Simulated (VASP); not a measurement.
Given:

```xyz
6
Lattice="3.0048 0.0000 0.0000 -1.5024 2.6023 0.0000 0.0000 0.0000 33.5298" Properties=species:S:1:pos:R:3 pbc="T T T"
Cd     1.5024     0.8674    12.3333
Cd     0.0000     1.7348     9.3660
Cd     1.5024     0.8674    18.2670
Cd     0.0000     1.7348    15.2628
Cd     1.5024     0.8674    24.1638
Cd     0.0000     1.7348    21.1965
```

The numbers are results of PBE GGA, VASP's PBE PAW potentials (set 64) (plane waves; VASP), not measurements. Settings: PREC = Normal, 400 eV cut-off, 11×11×1 Γ-centred mesh, first-order Methfessel-Paxton smearing of 0.10 eV, potentials Cd.

What does the run give for the energy per atom (σ→0), band gap (on the k-mesh) with the smallest direct gap where there is one?

```yaml
band gap (on the k-mesh): none (metal, semimetal or under 0.01 eV)
energy per atom (σ→0): -0.702 eV/atom
```

The cell is a thin slab with vacuum, built from Cd (hcp): (001) face.
